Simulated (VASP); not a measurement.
**MnAl₂O₄ (space group Fd-3m): computed properties**

These are r2SCAN meta-GGA, VASP's PBE PAW potentials (set 64) (plane waves; VASP) values and carry that method's errors.

For MnAl2O4, the space group comes out as Fd-3m (227), the cell is a = b = c = 8.1908 Å, α = β = γ = 90.00° and the volume per atom is 9.81 Å³/atom. The band gap (over mesh and band path) is 2.52 eV and the smallest direct gap (over mesh and band path) comes out as 2.52 eV. The moment of the primitive cell (two Mn, listed below) is 10.00 μB and the band-edge character is direct, Γ to Γ. The density is 4.18 g/cm³.

```
Al2MnO4
1.0
    0.00000     4.09541     4.09541
    4.09541     0.00000     4.09541
    4.09541     4.09541     0.00000
Mn Al O
2 4 8
Direct
  0.75000   0.75000   0.75000
  0.50000   0.50000   0.50000
  0.12500   0.12500   0.62500
  0.12500   0.62500   0.12500
  0.12500   0.12500   0.12500
  0.62500   0.12500   0.12500
  0.89138   0.89138   0.89138
  0.92414   0.35862   0.35862
  0.89138   0.89138   0.32586
  0.35862   0.92414   0.35862
  0.32586   0.89138   0.89138
  0.35862   0.35862   0.35862
  0.89138   0.32586   0.89138
  0.35862   0.35862   0.92414
```

The run has a spin-polarised start. The two Mn moments come out parallel. Other spin orders were not tried in this run.

The structure comes from a computed database's MnAl2O4 entry (Fd-3m); how it stands against other phases isn't given here. It was relaxed first. Symmetry was kept, so distortions that lower it aren't found.
